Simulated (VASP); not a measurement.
# Au2Br2F11 (a cell with a defect) in VASP: a series of runs, part 3 of 3

VASP 6.6.1. The steps go on from the part before.

### 4 Single point, PBE

INCAR reads:

```
SYSTEM = Au2Br2F11
PREC     = Accurate       ! precision mode
ENCUT    = 520            ! plane-wave cutoff, eV
EDIFF    = 1E-6           ! SCF threshold, eV
ISMEAR   = -1             ! smearing method
SIGMA    = 0.05           ! smearing width, eV
LREAL    = Auto         
LASPH    = .True.         ! aspherical terms in the spheres
NELM     = 100            ! most SCF steps
ALGO     = Fast           ! electronic algorithm
ISIF     = 2              ! what is computed and relaxed
LWAVE    = .False.        ! write WAVECAR
LCHARG   = .False.        ! write CHGCAR
GGA      = PE             ! functional
NBANDS   = 70             ! bands
```

KPOINTS reads:

```
regular mesh
0
Gamma
  3 3 2
  0 0 0
```

POSCAR reads:

```
Au2Br2F11
1.0
    5.3514350000      0.0051860000     -0.1005870000
    0.0055830000      5.8911860000     -0.0523600000
   -1.8658350000     -0.0786470000      8.5267840000
F Br Au
11 2 2
Direct
    0.3012825075      0.0591324495      0.2846606972
    0.8349444354      0.8883240134      0.4311037082
    0.1783717686      0.4237407261      0.5533392127
    0.7096278928      0.4663343678      0.3382662922
    0.2993240927      1.0133778635      0.5911830976
    0.2955302359     -0.0399828664      0.9797718574
    0.6848460603      0.4963603494      0.0274613545
    0.1702167615      0.4388746378      0.9027154985
    0.8640709088      1.0200426562      0.1627663764
    0.1809933227      0.5125735674      0.2246729749
    0.7337547635      0.0379406259      0.7791973810
    0.4472308401      0.2604167528      0.6707295540
    0.5598698376      0.7461732022      0.3152009311
    0.2686903731      0.2525768567      0.0975837646
    0.7348799731      0.7463083305      0.9047424065
```

Potentials or basis: VASP PAW PBE potentials, release 64 (F, Br, Au).

The run is started by

```bash
cat potpaw_PBE.64/F/POTCAR potpaw_PBE.64/Br/POTCAR potpaw_PBE.64/Au/POTCAR > POTCAR
mpirun -np 1 vasp_std > vasp.out
```

OUTCAR:

```text
SYSTEM = Au2Br2F11
   PREC = Accurate
   ENCUT = 520
   EDIFF = 1E-6
   ISMEAR = -1
   LREAL = Auto
   LASPH = .True.
   NELM = 100
   ISIF = 2
   GGA = PE

 ion  position               nearest neighbor table
   1  0.301  0.059  0.285-  14 1.98  13 2.29
   2  0.835  0.888  0.431-  13 1.78
   3  0.178  0.424  0.553-  12 1.84
   4  0.710  0.466  0.338-  13 1.83
   5  0.299  0.013  0.591-  12 1.71
   6  0.296  0.960  0.980-  14 2.01
   7  0.685  0.496  0.027-  15 1.89
   8  0.170  0.439  0.903-  14 2.01
   9  0.864  0.020  0.163-  15 2.70  14 2.74
  10  0.181  0.513  0.225-  14 1.99
  11  0.734  0.038  0.779-  15 2.05  12 2.08
  12  0.447  0.260  0.671-   5 1.71   3 1.84  11 2.08
  13  0.560  0.746  0.315-   2 1.78   4 1.83   1 2.29
  14  0.269  0.253  0.098-   1 1.98  10 1.99   8 2.01   6 2.01   9 2.74
  15  0.735  0.746  0.905-   7 1.89  11 2.05   9 2.70

  LATTYP: Found a triclinic cell.
 ALAT       =     8.7288928840
 B/A-ratio  =     0.6131800252
 C/A-ratio  =     0.6749333968
 COS(alpha) =     0.0020833791
 COS(beta)  =     0.0178938841
 COS(gamma) =     0.2320825984

  Lattice vectors:

 A1 = (  -1.8658350000,  -0.0786470000,   8.5267840000)
 A2 = (  -5.3514350000,  -0.0051860000,   0.1005870000)
 A3 = (  -0.0055830000,  -5.8911860000,   0.0523600000)

Analysis of symmetry for initial positions (statically):
=====================================================================
 Subroutine PRICEL returns:
 Original cell was already a primitive cell.

 Routine SETGRP: Setting up the symmetry group for a
 triclinic supercell.

 Subroutine GETGRP returns: Found  1 space group operations
 (whereof  1 operations were pure point group operations)
 out of a pool of  2 trial point group operations.

The static configuration has the point symmetry C_1 .

Analysis of symmetry for dynamics (positions and initial velocities):
=====================================================================
 Subroutine PRICEL returns:
 Original cell was already a primitive cell.

 Routine SETGRP: Setting up the symmetry group for a
 triclinic supercell.

 Subroutine GETGRP returns: Found  1 space group operations
 (whereof  1 operations were pure point group operations)
 out of a pool of  2 trial point group operations.

The dynamic configuration has the point symmetry C_1 .

 Subroutine INISYM returns: Found  1 space group operations
 (whereof  1 operations are pure point group operations),
 and found     1 'primitive' translations

----------------------------------------------------------------------------------------

                                     Primitive cell

  volume of cell :     267.6906

  direct lattice vectors                    reciprocal lattice vectors
     5.351435000  0.005186000 -0.100587000     0.187637371  0.000187119  0.041060626
     0.005583000  5.891186000 -0.052360000    -0.000135638  0.169758888  0.001536095
    -1.865835000 -0.078647000  8.526784000     0.002212649  0.001044637  0.117771319

  length of vectors
     5.352382759  5.891421325  8.728892884     0.192077570  0.169765892  0.117796734

  position of ions in fractional coordinates (direct lattice)
     0.301282507  0.059132449  0.284660697
     0.834944435  0.888324013  0.431103708
[... 76 lines left out ...]
   NGX,Y,Z   is equivalent  to a cutoff of  12.42, 13.54, 13.33 a.u.
   NGXF,Y,Z  is equivalent  to a cutoff of  24.85, 27.09, 26.66 a.u.
 SYSTEM =  Au2Br2F11
   PREC   = accura    normal or accurate (medium, high low for compatibility)
   ISTART =      0    job   : 0-new  1-cont  2-samecut
   ICHARG =      2    charge: 1-file 2-atom 10-const
   ISPIN  =      1    spin polarized calculation?
   LNONCOLLINEAR =      F non collinear calculations
   LSORBIT =      F    spin-orbit coupling
   LASPH  =      T    aspherical Exc in radial PAW
   ENCUT  =  520.0 eV  38.22 Ry    6.18 a.u.   9.95 10.95 16.23*2*pi/ulx,y,z
   NELM   =    100;   NELMIN=  2; NELMDL= -5     # of ELM steps
   EDIFF  = 0.1E-05   stopping-criterion for ELM
   LREAL  =      T    real-space projection
   EDIFFG = 0.1E-04   stopping-criterion for IOM
   NSW    =      0    number of steps for IOM
   IBRION =     -1    ionic relax: 0-MD 1-quasi-New 2-CG
   NFREE  =      0    steps in history (QN), initial steepest desc. (CG)
   ISIF   =      2    stress and relaxation
   ISYM   =      2    0-nonsym 1-usesym 2-fastsym
   POTIM  = 0.5000    time-step for ionic-motion
   TEBEG  =    0.0;   TEEND  =   0.0 temperature during run
   PSTRESS=    0.0 pullay stress
   NELECT =     113.0000    total number of electrons
   NUPDOWN=      -1.0000    fix difference up-down
   EMIN   =  10.00;   EMAX   =-10.00  energy-range for DOS
   EFERMI =   0.00;   METHOD = LEGACY
   ISMEAR =    -1;   SIGMA  =   0.05  broadening in eV -4-tet -1-fermi 0-gaus
   EFERMI_NEDOS =   21; number of points for ismear=-14 and -15
   IALGO  =     68    algorithm
   IMIX   =      4    mixing-type and parameters
     AMIX     =   0.40;   BMIX     =  1.00
     AMIX_MAG =   1.60;   BMIX_MAG =  1.00
  volume/ion in A,a.u.               =      17.85       120.43
  Fermi-wavevector in a.u.,A,eV,Ry     =   1.228070  2.320717 20.519723  1.508157
  Thomas-Fermi vector in A             =   2.363010
   LORBIT       =      0    0 simple, 1 ext, 2 COOP (PROOUT), +10 PAW based schemes
   GGA     = PE    functional components
   LHFCALC =     F    Hartree Fock is set to
   AEXX    =    0.0000 exact exchange contribution
   IVDW    =     0    specifies the selected vdW correction
   LEPSILON=     F    determine dielectric tensor
   LRPA    =     F    only Hartree local field effects (RPA)
 non-spin polarized calculation
 RMM-DIIS sequential band-by-band and
  energy-cutoff  :      520.00
  volume of cell :      267.69
 maximum number of plane-waves:      7227
   NGX = 19   NGY = 21   NGZ = 33

 number of electron     113.0000004 magnetization

 Free energy of the ion-electron system (eV)
  ---------------------------------------------------
  ext. energy  EPLUGINS =         0.00000000
  ---------------------------------------------------
  free energy    TOTEN  =       -40.35673726 eV

  energy without entropy =      -40.28090832  energy(sigma->0) =      -40.31882279

 E-fermi :  -0.9033     XC(G=0):  -8.3568

 val. band max:       -0.9396002163   @ k =  -0.0000   0.3333   0.0000
 cond. band min:      -0.8962709720   @ k =   0.3333   0.0000   0.0000
 fundamental gap:      0.0433292443
 Fermi energy:        -0.9032506511

 k-point     1 :       0.0000    0.0000    0.0000
  band No.  band energies     occupation
      1     -26.4837      2.00000
      2     -25.2892      2.00000
      3     -24.3427      2.00000
      4     -24.2251      2.00000
      5     -23.7866      2.00000
      6     -23.3833      2.00000
[... 699 lines left out ...]
     67       7.5453      0.00000
     68       8.1285      0.00000
 [bands above 68 left out]

------------------------ aborting loop because EDIFF is reached ----------------------------------------

  FORCE on cell =-STRESS in cart. coord.  units (eV):
  Direction    XX          YY          ZZ          XY          YZ          ZX
  --------------------------------------------------------------------------------------
  -------------------------------------------------------------------------------------
  Total       -1.1397785     -2.8307209      0.0784649      3.2219441     -0.8145490     -0.2513935
  in kB       -6.8217843    -16.9423862      0.4696266     19.2839292     -4.8752258     -1.5046362
  external PRESSURE =      -7.7648479 kB  Pullay stress =       0.0000000 kB

 VOLUME and BASIS-vectors are now :
 -----------------------------------------------------------------------------
  energy-cutoff  :      520.00
  volume of cell :      267.69
      direct lattice vectors                 reciprocal lattice vectors
     5.351435000  0.005186000 -0.100587000     0.187637371  0.000187119  0.041060626
     0.005583000  5.891186000 -0.052360000    -0.000135638  0.169758888  0.001536095
    -1.865835000 -0.078647000  8.526784000     0.002212649  0.001044637  0.117771319

 POSITION                                       TOTAL-FORCE (eV/Angst)
 -----------------------------------------------------------------------------------
      1.08149      0.32753      2.39384         1.364559     -0.303084      0.506634
      3.66874      5.20371      3.54543        -0.114656     -0.148155      0.141558
     -0.07553      2.45374      4.67807         0.649159     -0.322235      0.604870
      3.16898      2.72434      2.78853        -0.173647      0.597189      0.245963
      0.49884      0.03387      5.01008        -0.635055     -1.228429     -0.574990
     -0.24122      5.58012      8.27431         0.124302      0.984391      0.153333
      3.61644      2.92554      0.13928         0.012943     -1.153388      0.475099
     -0.77096      2.51538      7.65716         0.032667     -0.416742      0.718839
      4.32044      0.10976      1.29991        -0.640154     -0.457520     -1.212952
      0.55223      3.00294      1.87069         1.127598      0.411138     -0.155436
      2.47300      0.16604      6.56825         0.349138      0.362516     -0.289336
      1.14331      1.48373      5.66054         0.188577      1.137772      0.490496
      2.41216      4.37396      2.59226        -0.702316     -0.344921     -0.008190
      1.25721      1.48170      0.79182        -1.348280     -0.777371     -1.250764
      2.24873      4.32930      7.60155        -0.234837      1.658840      0.154876
 -----------------------------------------------------------------------------------
    total drift:                               -0.007898     -0.005139      0.009528

  FREE ENERGIE OF THE ION-ELECTRON SYSTEM (eV)
  ---------------------------------------------------
  free  energy   TOTEN  =       -40.3567372645 eV

  energy  without entropy=      -40.2809083180  energy(sigma->0) =      -40.31882279
```

Run time: 3.8 min. Hardware: 1 thread of Intel Xeon 6975P-C (Granite Rapids), shared host; peak memory 0.4 GiB.

What came out:

- Free energy: -40.3567 eV
- Pressure: -0.8 GPa
- Largest force: 1.997 eV/Å
- Band gap on the k mesh: none (metal or under the smearing width)

Forces in eV/Å, atoms in the order of the input:
```
F    1.365 -0.303  0.507
F   -0.115 -0.148  0.142
F    0.649 -0.322  0.605
F   -0.174  0.597  0.246
F   -0.635 -1.228 -0.575
F    0.124  0.984  0.153
F    0.013 -1.153  0.475
F    0.033 -0.417  0.719
F   -0.640 -0.458 -1.213
F    1.128  0.411 -0.155
F    0.349  0.363 -0.289
Br   0.189  1.138  0.490
Br  -0.702 -0.345 -0.008
Au  -1.348 -0.777 -1.251
Au  -0.235  1.659  0.155
```

Caveat: the k mesh is coarse (spacing up to 0.40 Å⁻¹), so the values aren't converged; an odd number of electrons without spin polarisation forces a metal; a magnetic or distorted state may lie lower. Spin-orbit coupling is left out, which matters for the levels of Au.
